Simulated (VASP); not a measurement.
These are PBE GGA with D3 dispersion (Becke-Johnson damping), VASP's PBE PAW potentials (set 64) (plane waves; VASP 6.6.1) values and carry that method's errors.

VASP input:

INCAR:
```
! general
SYSTEM =Bi slab of WS2/Bi
PREC   =Normal
ENCUT  =350
LREAL  =Auto
LASPH  =.TRUE.
SYMPREC=1E-4

! electronic loop
EDIFF  =1E-5   ! SCF stop (eV)
NELM   =100
NELMIN =4
ALGO   =Normal   ! blocked Davidson
LMAXMIX=4   ! l cut-off of mixed one-centre charges

! smearing
ISMEAR =1
SIGMA  =0.1   ! width (eV)

! functional
GGA    =PE   ! PBE
IVDW   =12

! ions
IBRION =2
NSW    =70   ! most ionic steps
ISIF   =2   ! forces and stress, cell fixed
EDIFFG =-0.03

! output
LWAVE  =.TRUE.
LCHARG =.FALSE.

! other
LDIPOL =.TRUE.
IDIPOL =3
DIPOL  =0.5 0.5 0.5
```

POSCAR:
```
Bi slab of WS2/Bi
1.0
  9.4500000000   0.0000000000   0.0000000000
 -4.7250000000   8.1839400000   0.0000000000
  0.0000000000   0.0000000000  20.5504800000
Bi
16
Cartesian
  0.0000000000   0.0000000000   7.5000004284
  0.0000047250   2.7279772720   9.0971426330
  2.3624952750   1.3639927280  11.4533373670
  0.0000000000   0.0000000000  13.0504795716
 -2.3625000000   4.0919700000   7.5000004284
 -2.3624952750   6.8199472720   9.0971426330
 -0.0000047250   5.4559627280  11.4533373670
 -2.3625000000   4.0919700000  13.0504795716
  4.7250000000   0.0000000000   7.5000004284
  4.7250047250   2.7279772720   9.0971426330
  7.0874952750   1.3639927280  11.4533373670
  4.7250000000   0.0000000000  13.0504795716
  2.3625000000   4.0919700000   7.5000004284
  2.3625047250   6.8199472720   9.0971426330
  4.7249952750   5.4559627280  11.4533373670
  2.3625000000   4.0919700000  13.0504795716
```

File KPOINTS:
```
Automatic mesh
0
Gamma
3 3 1
0 0 0
```

POTCAR, in this order: Bi (PBE.64 set). Program: vasp_std.

Output

### OSZICAR
```
...
DAV:   5    -0.601871215049E+02   -0.10155E+00   -0.10142E+00   427   0.377E+00    0.656E+00
DAV:   6    -0.600348054029E+02    0.15232E+00   -0.38778E-01   428   0.166E+00    0.376E+00
DAV:   7    -0.599542824916E+02    0.80523E-01   -0.17425E-01   347   0.146E+00    0.574E-01
DAV:   8    -0.599484864827E+02    0.57960E-02   -0.21387E-02   452   0.412E-01    0.332E-01
DAV:   9    -0.599456459720E+02    0.28405E-02   -0.68127E-03   339   0.219E-01    0.923E-02
DAV:  10    -0.599448525375E+02    0.79343E-03   -0.17774E-03   396   0.921E-02    0.617E-02
DAV:  11    -0.599450779352E+02   -0.22540E-03   -0.90056E-04   348   0.799E-02    0.792E-02
DAV:  12    -0.599450501537E+02    0.27781E-04   -0.25774E-04   372   0.377E-02    0.241E-02
DAV:  13    -0.599452396562E+02   -0.18950E-03   -0.77388E-05   315   0.232E-02    0.993E-03
DAV:  14    -0.599453588975E+02   -0.11924E-03   -0.40668E-05   276   0.151E-02    0.917E-03
DAV:  15    -0.599454061665E+02   -0.47269E-04   -0.19138E-05   242   0.914E-03    0.330E-03
DAV:  16    -0.599455181148E+02   -0.11195E-03   -0.91171E-06   244   0.672E-03    0.294E-03
DAV:  17    -0.599456083346E+02   -0.90220E-04   -0.36223E-06   236   0.453E-03    0.200E-03
DAV:  18    -0.599456620270E+02   -0.53692E-04   -0.28756E-06   226   0.313E-03    0.839E-04
DAV:  19    -0.599456685930E+02   -0.65660E-05   -0.33325E-07   201   0.153E-03
   1 F= -.64528625E+02 E0= -.64528030E+02  d E =-.645286E+02
       N       E                     dE             d eps       ncg     rms          rms(c)
DAV:   1    -0.599749839671E+02   -0.29322E-01   -0.74930E-01   296   0.271E+00    0.188E-01
DAV:   2    -0.599795914775E+02   -0.46075E-02   -0.59822E-02   330   0.707E-01    0.798E-02
DAV:   3    -0.599795572856E+02    0.34192E-04   -0.17907E-03   420   0.139E-01    0.511E-02
DAV:   4    -0.599795347135E+02    0.22572E-04   -0.24446E-04   435   0.419E-02    0.300E-02
DAV:   5    -0.599795329056E+02    0.18078E-05   -0.49489E-05   316   0.203E-02
   2 F= -.64569313E+02 E0= -.64567766E+02  d E =-.406889E-01
       N       E                     dE             d eps       ncg     rms          rms(c)
DAV:   1    -0.599824083594E+02   -0.28736E-02   -0.12692E+00   294   0.353E+00    0.248E-01
DAV:   2    -0.599901479198E+02   -0.77396E-02   -0.10096E-01   337   0.921E-01    0.104E-01
DAV:   3    -0.599900801744E+02    0.67745E-04   -0.29746E-03   411   0.178E-01    0.667E-02
DAV:   4    -0.599900227114E+02    0.57463E-04   -0.39552E-04   435   0.536E-02    0.387E-02
DAV:   5    -0.599900218530E+02    0.85836E-06   -0.85529E-05   346   0.264E-02
   3 F= -.64588736E+02 E0= -.64586353E+02  d E =-.601115E-01
       N       E                     dE             d eps       ncg     rms          rms(c)
DAV:   1    -0.599888801310E+02    0.11426E-02   -0.13610E-01   294   0.111E+00    0.857E-02
DAV:   2    -0.599898268293E+02   -0.94670E-03   -0.10704E-02   312   0.294E-01    0.448E-02
DAV:   3    -0.599898095136E+02    0.17316E-04   -0.29192E-04   376   0.617E-02    0.293E-02
DAV:   4    -0.599898219697E+02   -0.12456E-04   -0.49023E-05   288   0.206E-02    0.159E-02
DAV:   5    -0.599898436788E+02   -0.21709E-04   -0.51438E-06   198   0.871E-03    0.476E-03
DAV:   6    -0.599898548928E+02   -0.11214E-04   -0.49081E-06   174   0.766E-03    0.243E-03
DAV:   7    -0.599898600307E+02   -0.51380E-05   -0.20254E-06   174   0.477E-03
   4 F= -.64595300E+02 E0= -.64592954E+02  d E =-.656423E-02
       N       E                     dE             d eps       ncg     rms          rms(c)
DAV:   1    -0.599741181225E+02    0.15737E-01   -0.12324E+00   294   0.335E+00    0.256E-01
DAV:   2    -0.599826750972E+02   -0.85570E-02   -0.97876E-02   295   0.888E-01    0.134E-01
DAV:   3    -0.599823834638E+02    0.29163E-03   -0.26231E-03   359   0.186E-01    0.873E-02
DAV:   4    -0.599823823130E+02    0.11508E-05   -0.52083E-04   387   0.654E-02    0.457E-02
DAV:   5    -0.599824078354E+02   -0.25522E-04   -0.31663E-05   265   0.205E-02    0.168E-02
DAV:   6    -0.599824076812E+02    0.15422E-06   -0.46715E-05   288   0.208E-02
   5 F= -.64608031E+02 E0= -.64605798E+02  d E =-.192950E-01
       N       E                     dE             d eps       ncg     rms          rms(c)
DAV:   1    -0.599217827889E+02    0.60625E-01   -0.49200E+00   294   0.670E+00    0.525E-01
DAV:   2    -0.599562082458E+02   -0.34425E-01   -0.39441E-01   294   0.178E+00    0.265E-01
DAV:   3    -0.599551265833E+02    0.10817E-02   -0.10543E-02   359   0.372E-01    0.170E-01
DAV:   4    -0.599551277224E+02   -0.11392E-05   -0.20569E-03   403   0.131E-01    0.877E-02
DAV:   5    -0.599552058922E+02   -0.78170E-04   -0.13886E-04   394   0.404E-02    0.335E-02
DAV:   6    -0.599552011884E+02    0.47038E-05   -0.22439E-04   366   0.415E-02    0.122E-02
DAV:   7    -0.599552043476E+02   -0.31592E-05   -0.17701E-05   183   0.139E-02
   6 F= -.64621190E+02 E0= -.64619140E+02  d E =-.324541E-01
       N       E                     dE             d eps       ncg     rms          rms(c)
DAV:   1    -0.597061090310E+02    0.24909E+00   -0.19650E+01   294   0.134E+01    0.110E+00
DAV:   2    -0.598473957239E+02   -0.14129E+00   -0.16142E+00   295   0.360E+00    0.533E-01
DAV:   3    -0.598436976660E+02    0.36981E-02   -0.43536E-02   383   0.751E-01    0.335E-01
DAV:   4    -0.598435780715E+02    0.11959E-03   -0.70204E-03   403   0.236E-01    0.181E-01
DAV:   5    -0.598437951826E+02   -0.21711E-03   -0.49596E-04   378   0.768E-02    0.668E-02
DAV:   6    -0.598437622167E+02    0.32966E-04   -0.73509E-04   367   0.765E-02    0.191E-02
DAV:   7    -0.598437747614E+02   -0.12545E-04   -0.77072E-05   330   0.266E-02    0.176E-02
DAV:   8    -0.598437974222E+02   -0.22661E-04   -0.16846E-05   209   0.129E-02    0.741E-03
DAV:   9    -0.598438034939E+02   -0.60718E-05   -0.40822E-06   174   0.615E-03
   7 F= -.64590291E+02 E0= -.64588364E+02  d E =-.155454E-02
       N       E                     dE             d eps       ncg     rms          rms(c)
DAV:   1    -0.598486489025E+02   -0.48515E-02   -0.13724E+01   294   0.112E+01    0.874E-01
DAV:   2    -0.599470619902E+02   -0.98413E-01   -0.11355E+00   295   0.300E+00    0.469E-01
DAV:   3    -0.599442812583E+02    0.27807E-02   -0.33234E-02   408   0.650E-01    0.322E-01
DAV:   4    -0.599441915419E+02    0.89716E-04   -0.48866E-03   420   0.187E-01    0.209E-01
DAV:   5    -0.599443730597E+02   -0.18152E-03   -0.23835E-04   345   0.621E-02    0.745E-02
DAV:   6    -0.599442858455E+02    0.87214E-04   -0.70485E-04   344   0.738E-02    0.234E-02
DAV:   7    -0.599442964222E+02   -0.10577E-04   -0.92761E-05   330   0.284E-02    0.186E-02
DAV:   8    -0.599442965186E+02   -0.96399E-07   -0.37974E-06   175   0.830E-03
   8 F= -.64623442E+02 E0= -.64621435E+02  d E =-.347059E-01
       N       E                     dE             d eps       ncg     rms          rms(c)
DAV:   1    -0.599333670212E+02    0.10929E-01   -0.27188E-01   294   0.158E+00    0.121E-01
DAV:   2    -0.599352353529E+02   -0.18683E-02   -0.21739E-02   313   0.418E-01    0.648E-02
DAV:   3    -0.599351922568E+02    0.43096E-04   -0.58704E-04   368   0.868E-02    0.420E-02
DAV:   4    -0.599351939235E+02   -0.16668E-05   -0.10358E-04   395   0.296E-02    0.215E-02
DAV:   5    -0.599351989927E+02   -0.50692E-05   -0.56643E-06   183   0.961E-03
   9 F= -.64623859E+02 E0= -.64621876E+02  d E =-.351232E-01
       N       E                     dE             d eps       ncg     rms          rms(c)
DAV:   1    -0.599280142162E+02    0.71797E-02   -0.11843E-01   312   0.104E+00    0.801E-02
DAV:   2    -0.599288393327E+02   -0.82512E-03   -0.94924E-03   313   0.277E-01    0.405E-02
DAV:   3    -0.599288212220E+02    0.18111E-04   -0.26048E-04   393   0.578E-02    0.256E-02
DAV:   4    -0.599288224243E+02   -0.12023E-05   -0.39993E-05   290   0.183E-02
  10 F= -.64623758E+02 E0= -.64621785E+02  d E =-.350219E-01
```

### OUTCAR
```
------------------------ aborting loop because EDIFF is reached ----------------------------------------
 Edisp (eV)   -4.69494
  FORCE on cell =-STRESS in cart. coord.  units (eV):
  Direction    XX          YY          ZZ          XY          YZ          ZX
  --------------------------------------------------------------------------------------
  Total     -15.34444   -15.34443     0.69163     0.00000     0.00000     0.00000
  in kB     -15.46840   -15.46840     0.69722     0.00000     0.00000     0.00000
  external pressure =      -10.08 kB  Pullay stress =        0.00 kB
  volume of cell :     1589.34
      direct lattice vectors                 reciprocal lattice vectors
     9.450000000  0.000000000  0.000000000     0.105820106  0.061095267  0.000000000
    -4.725000000  8.183940000  0.000000000     0.000000000  0.122190534  0.000000000
     0.000000000  0.000000000 20.550480000     0.000000000  0.000000000  0.048660664
 POSITION                                       TOTAL-FORCE (eV/Angst)
 -----------------------------------------------------------------------------------
      0.00000      0.00000      7.61514         0.000000     -0.000000     -0.017311
      0.00000      2.72798      9.14624         0.000000      0.000000      0.006996
      2.36250      1.36399     11.40424        -0.000000      0.000000     -0.006996
      0.00000      0.00000     12.93534         0.000000     -0.000000      0.017311
     -2.36250      4.09197      7.61514         0.000000     -0.000000     -0.017311
     -2.36250      6.81995      9.14624         0.000000      0.000000      0.006996
     -0.00000      5.45596     11.40424        -0.000000      0.000000     -0.006996
     -2.36250      4.09197     12.93534         0.000000     -0.000000      0.017311
      4.72500      0.00000      7.61514         0.000000     -0.000000     -0.017311
      4.72500      2.72798      9.14624         0.000000     -0.000000      0.006996
      7.08750      1.36399     11.40424        -0.000000     -0.000000     -0.006996
      4.72500      0.00000     12.93534         0.000000     -0.000000      0.017311
      2.36250      4.09197      7.61514         0.000000     -0.000000     -0.017311
      2.36250      6.81995      9.14624         0.000000     -0.000000      0.006996
      4.72500      5.45596     11.40424        -0.000000      0.000000     -0.006996
      2.36250      4.09197     12.93534         0.000000     -0.000000      0.017311
 -----------------------------------------------------------------------------------
    total drift:                               -0.000000     -0.000000     -0.000000
  FREE ENERGIE OF THE ION-ELECTRON SYSTEM (eV)
  ---------------------------------------------------
  free  energy   TOTEN  =       -64.6237579632 eV

  energy  without entropy=      -64.6178405262  energy(sigma->0) =      -64.62178548

 reached required accuracy - stopping structural energy minimisation
```
(Selected blocks of OUTCAR.)

### CONTCAR
```
Bi slab of WS2/Bi
   1.00000000000000
     9.4499999999999993    0.0000000000000000    0.0000000000000000
    -4.7249999999999996    8.1839399999999998    0.0000000000000000
     0.0000000000000000    0.0000000000000000   20.5504800000000003
  Bi
    16
Direct
     0.0000000000000000    0.0000000000000000    0.3705578240005414
     0.1666669999999968    0.3333330000000032    0.4450618854211026
     0.3333330000000032    0.1666669999999968    0.5549381145788975
     0.0000000000000000    0.0000000000000000    0.6294421759994587
     0.0000000000000000    0.5000000000000000    0.3705578240005414
     0.1666669999999968    0.8333330000000032    0.4450618854211026
     0.3333330000000032    0.6666669999999968    0.5549381145788975
     0.0000000000000000    0.5000000000000000    0.6294421759994587
     0.5000000000000000    0.0000000000000000    0.3705578240005414
     0.6666669999999968    0.3333330000000032    0.4450618854211026
     0.8333330000000032    0.1666669999999968    0.5549381145788975
     0.5000000000000000    0.0000000000000000    0.6294421759994587
     0.5000000000000000    0.5000000000000000    0.3705578240005414
     0.6666669999999968    0.8333330000000032    0.4450618854211026
     0.8333330000000032    0.6666669999999968    0.5549381145788975
     0.5000000000000000    0.5000000000000000    0.6294421759994587
```

**OUTCAR**
```
 val. band max:       -1.1425937032   @ k =   0.0000   0.0000   0.0000

 cond. band min:      -0.4959853807   @ k =   0.3333   0.0000   0.0000


 Fermi energy:        -1.1371441620

 k-point     1 :       0.0000    0.0000    0.0000
  band No.  band energies     occupation
      1     -13.2614      2.00000
      2     -12.5800      2.00000
      3     -11.8497      2.00000
      4     -11.8497      2.00000
      5     -11.8497      2.00000
      6     -11.7612      2.00000
      7     -11.7611      2.00000
      8     -11.7611      2.00000
      9     -10.8684      2.00000
     10     -10.8684      2.00000
     11     -10.8683      2.00000
     12     -10.4021      2.00000
     13     -10.4021      2.00000
     14     -10.4021      2.00000
     15      -9.8699      2.00000
     16      -8.8159      2.00000
     17      -4.5185      2.00000
     18      -4.5185      2.00000
     19      -4.5185      2.00000
     20      -3.3467      2.00000
     21      -3.3467      2.00000
     22      -3.3467      2.00000
     23      -3.0295      2.00000
     24      -3.0295      2.00000
     25      -3.0295      2.00000
     26      -2.7169      2.00000
     27      -2.7169      2.00000
     28      -2.7169      2.00000
     29      -2.3713      2.00000
     30      -2.3713      2.00000
     31      -2.3713      2.00000
     32      -1.9902      2.00000
     33      -1.9902      2.00000
     34      -1.8576      2.00000
     35      -1.8576      2.00000
     36      -1.8576      2.00000
     37      -1.8551      2.00000
     38      -1.6510      2.00000
     39      -1.6510      2.00000
     40      -1.1827      1.68981
     41      -1.1426      1.09209
     42      -0.3385     -0.00000
     43      -0.3385     -0.00000
     44      -0.3385     -0.00000
     45       0.3517     -0.00000
     46       0.3518     -0.00000
     47       0.4616     -0.00000
     48       1.0300      0.00000
     49       1.0300      0.00000

 k-point     2 :       0.3333    0.0000    0.0000
...
```

Unless said otherwise, spin-orbit coupling is left out, though it shifts the bands of the heavy elements here.

The cell is a thin slab with vacuum, built from Bi (a7). Its in-plane lattice is stretched to fit the WS2 of the contact and held fixed, so the energy, stress and bands are those of a strained film, not of relaxed Bi. Bands 40 and 41 are partly filled at Γ because they lie closer together there than the smearing width of 0.1 eV. This filling doesn't tell a metal from a film with a very small gap, which would take a denser mesh than 3×3×1 and less smearing. The printed band maximum and minimum both belong to band 41, so they don't give a band gap.
